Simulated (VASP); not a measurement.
NaI (rock salt): the cohesive energy from VASP (plane waves, PAW) at several levels of theory. Atoms are spin-polarised in a large box without symmetry, with the spin fixed by Hund's rule, and may not be in the lowest state of each functional; no zero-point energy is added. Spin-orbit coupling is left out, which shifts such energies by up to tenths of an eV for the heavy elements here.

```
level   cohesive energy (eV/atom)
------  -------------------------
LDA                          2.84
PBE                          2.49
PBEsol                       2.63
```

The cell of the LDA run:

Space group Fm-3m (No. 225); a = 6.2639 Å, b = 6.2639 Å, c = 6.2639 Å, α = 90.00°, β = 90.00°, γ = 90.00°

```tsv
atom	site	symmetry	x	y	z
Na	4a	m-3m	0.0000	0.0000	0.0000
I	4b	m-3m	0.5000	0.5000	0.5000
```
(The calculation used a cell of 2 atoms; values per cell refer to that cell.)

Only levels that ran to the end are used. Left out are those held back, those with too coarse a band path, GW runs whose mesh misses a band edge, hybrids' fits of cells that aren't cubic and levels without matching references; a question may draw on a part of the rest.
